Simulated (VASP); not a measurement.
# BeRu (P4/mmm) in VASP: reference runs

How does BeRu come out in PBE? The cell is run as given.

Program: VASP 6.6.1. These are calculated values, not measurements. Logs are shortened: lines on timing, memory, paths and dates and some standing lists are left out, and cuts for length are marked.

### 1 The structure

It takes space group P4/mmm (No. 123, tetragonal). Conventional cell: a = 2.288 Å, b = 2.288 Å, c = 3.783 Å, α = 90.00°, β = 90.00°, γ = 90.00°. Around Be (site symmetry 4/mmm) lie 2 Ru at 1.89 Å. Ru (site symmetry 4/mmm) has 2 Be at 1.89 Å as nearest neighbours.

The cell was built by a generator and needn't be a form met in nature.

### 2 Single point, PBE

Contents of INCAR:

```
SYSTEM = BeRu
PREC     = Accurate       ! precision mode
ENCUT    = 520            ! plane-wave cutoff, eV
EDIFF    = 1E-7           ! SCF threshold, eV
ISMEAR   = -1             ! smearing method
SIGMA    = 0.05           ! smearing width, eV
LREAL    = .False.        ! projectors in reciprocal space
LASPH    = .True.         ! aspherical terms in the spheres
NELM     = 100            ! most SCF steps
ALGO     = Normal         ! electronic algorithm
ISIF     = 2              ! what is computed and relaxed
LWAVE    = .False.        ! write WAVECAR
LCHARG   = .True.         ! write CHGCAR
GGA      = PE             ! functional
LELF     = .True.         ! ELF
LVHAR    = .True.       
NBANDS   = 15             ! bands
```

Contents of KPOINTS:

```
regular mesh
0
Gamma
  11 11 7
  0 0 0
```

Contents of POSCAR:

```
BeRu
1.0
    2.2883455500      0.0000000000      0.0000000000
    0.0000000000      2.2883455500      0.0000000000
    0.0000000000      0.0000000000      3.7829166300
Be Ru
1 1
Direct
    0.5000000000      0.5000000000      0.0000000000
    0.5000000000      0.5000000000      0.5000000000
```

Potentials or basis: VASP PAW PBE potentials, release 64 (Be, Ru_pv).

Launch:

```sh
cat potpaw_PBE.64/Be/POTCAR potpaw_PBE.64/Ru_pv/POTCAR > POTCAR
mpirun -np 1 vasp_std > vasp.out
```

OUTCAR:

```text
SYSTEM = BeRu
   PREC = Accurate
   ENCUT = 520
   EDIFF = 1E-7
   ISMEAR = -1
   LREAL = .False.
   LASPH = .True.
   NELM = 100
   ISIF = 2
   GGA = PE

 ion  position               nearest neighbor table
   1  0.500  0.500  0.000-   2 1.89   2 1.89
   2  0.500  0.500  0.500-   1 1.89   1 1.89

  LATTYP: Found a simple tetragonal cell.
 ALAT       =     2.2883455500
 C/A-ratio  =     1.6531229866

  Lattice vectors:

 A1 = (   2.2883455500,   0.0000000000,   0.0000000000)
 A2 = (   0.0000000000,   2.2883455500,   0.0000000000)
 A3 = (   0.0000000000,   0.0000000000,   3.7829166300)

Analysis of symmetry for initial positions (statically):
=====================================================================
 Subroutine PRICEL returns:
 Original cell was already a primitive cell.

 Routine SETGRP: Setting up the symmetry group for a
 simple tetragonal supercell.

 Subroutine GETGRP returns: Found 16 space group operations
 (whereof 16 operations were pure point group operations)
 out of a pool of 16 trial point group operations.

The static configuration has the point symmetry D_4h.

Analysis of symmetry for dynamics (positions and initial velocities):
=====================================================================
 Subroutine PRICEL returns:
 Original cell was already a primitive cell.

 Routine SETGRP: Setting up the symmetry group for a
 simple tetragonal supercell.

 Subroutine GETGRP returns: Found 16 space group operations
 (whereof 16 operations were pure point group operations)
 out of a pool of 16 trial point group operations.

The dynamic configuration has the point symmetry D_4h.

 Subroutine INISYM returns: Found 16 space group operations
 (whereof 16 operations are pure point group operations),
 and found     1 'primitive' translations

----------------------------------------------------------------------------------------

                                     Primitive cell

  volume of cell :      19.8093

  direct lattice vectors                    reciprocal lattice vectors
     2.288345550  0.000000000  0.000000000     0.436996939  0.000000000  0.000000000
     0.000000000  2.288345550  0.000000000     0.000000000  0.436996939  0.000000000
     0.000000000  0.000000000  3.782916630     0.000000000  0.000000000  0.264346296

  length of vectors
     2.288345550  2.288345550  3.782916630     0.436996939  0.436996939  0.264346296

  position of ions in fractional coordinates (direct lattice)
     0.500000000  0.500000000  0.000000000
     0.500000000  0.500000000  0.500000000
[... 89 lines left out ...]
   NUPDOWN=      -1.0000    fix difference up-down
   EMIN   =  10.00;   EMAX   =-10.00  energy-range for DOS
   EFERMI =   0.00;   METHOD = LEGACY
   ISMEAR =    -1;   SIGMA  =   0.05  broadening in eV -4-tet -1-fermi 0-gaus
   EFERMI_NEDOS =   21; number of points for ismear=-14 and -15
   IALGO  =     38    algorithm
   IMIX   =      4    mixing-type and parameters
     AMIX     =   0.40;   BMIX     =  1.00
     AMIX_MAG =   1.60;   BMIX_MAG =  1.00
  volume/ion in A,a.u.               =       9.90        66.84
  Fermi-wavevector in a.u.,A,eV,Ry     =   1.524608  2.881091 31.625780  2.324429
  Thomas-Fermi vector in A             =   2.632892
   LORBIT       =      0    0 simple, 1 ext, 2 COOP (PROOUT), +10 PAW based schemes
   GGA     = PE    functional components
   LHFCALC =     F    Hartree Fock is set to
   AEXX    =    0.0000 exact exchange contribution
   IVDW    =     0    specifies the selected vdW correction
   LEPSILON=     F    determine dielectric tensor
   LRPA    =     F    only Hartree local field effects (RPA)
 non-spin polarized calculation
  energy-cutoff  :      520.00
  volume of cell :       19.81
 maximum number of plane-waves:       546
 NGX is ok and might be reduce to    18
   NGX =  9   NGY =  9   NGZ = 15

 number of electron      16.0000008 magnetization

 Free energy of the ion-electron system (eV)
  ---------------------------------------------------
  ext. energy  EPLUGINS =         0.00000000
  ---------------------------------------------------
  free energy    TOTEN  =        -9.28483718 eV

  energy without entropy =       -9.27342752  energy(sigma->0) =       -9.27913235

 E-fermi :  11.9593     XC(G=0): -13.0452

 val. band max:       11.9473782739   @ k =   0.0909   0.0000   0.2857
 cond. band min:      11.9777036348   @ k =   0.0000   0.0000   0.4286
 fundamental gap:      0.0303253609
 Fermi energy:        11.9592734929

 k-point     1 :       0.0000    0.0000    0.0000
  band No.  band energies     occupation
      1     -31.6744      2.00000
      2     -30.2174      2.00000
      3     -30.2174      2.00000
      4       2.2924      2.00000
      5       5.0039      2.00000
      6       5.4004      2.00000
      7      11.4924      1.99982
      8      12.3676      0.00057
      9      12.3676      0.00057
     10      14.9078      0.00000
     11      19.7665      0.00000
     12      22.8850      0.00000
     13      23.6646      0.00000
     14      23.6646      0.00000
[... 401 lines left out ...]
      2     -30.9448      2.00000
      3     -30.1533      2.00000
      4       3.3039      2.00000
      5       5.5269      2.00000
      6       7.1876      2.00000
      7       8.6939      2.00000
      8      12.4793      0.00006
      9      13.1723      0.00000
     10      13.5395      0.00000
     11      18.7477      0.00000
     12      22.8439      0.00000
     13      22.9230      0.00000
     14      24.8166      0.00000
     15      29.0716      0.00000

 [... further k-points ...]

------------------------ aborting loop because EDIFF is reached ----------------------------------------

  FORCE on cell =-STRESS in cart. coord.  units (eV):
  Direction    XX          YY          ZZ          XY          YZ          ZX
  --------------------------------------------------------------------------------------
  -------------------------------------------------------------------------------------
  Total        9.7402544      9.7402544     16.3433457      0.0000000      0.0000000      0.0000000
  in kB      787.7907980    787.7907980   1321.8481519      0.0000000      0.0000000      0.0000000
  external PRESSURE =     965.8099160 kB  Pullay stress =       0.0000000 kB

 VOLUME and BASIS-vectors are now :
 -----------------------------------------------------------------------------
  energy-cutoff  :      520.00
  volume of cell :       19.81
      direct lattice vectors                 reciprocal lattice vectors
     2.288345550  0.000000000  0.000000000     0.436996939  0.000000000  0.000000000
     0.000000000  2.288345550  0.000000000     0.000000000  0.436996939  0.000000000
     0.000000000  0.000000000  3.782916630     0.000000000  0.000000000  0.264346296

 POSITION                                       TOTAL-FORCE (eV/Angst)
 -----------------------------------------------------------------------------------
      1.14417      1.14417      0.00000         0.000000      0.000000      0.000000
      1.14417      1.14417      1.89146         0.000000      0.000000      0.000000
 -----------------------------------------------------------------------------------
    total drift:                                0.000000     -0.000000     -0.000000

  FREE ENERGIE OF THE ION-ELECTRON SYSTEM (eV)
  ---------------------------------------------------
  free  energy   TOTEN  =        -9.2848371845 eV

  energy  without entropy=       -9.2734275190  energy(sigma->0) =       -9.27913235
```

Wall time 18 s (1 thread of Intel Xeon Platinum 8488C (Sapphire Rapids), shared host); peak memory 0.14 GiB.

Results:

```
Free energy            : -9.2848 eV
Pressure               : 96.6 GPa
Band gap on the k mesh : none (metal or under the smearing width)
```

Caveat: the pressure on the cell as given is tens of GPa.
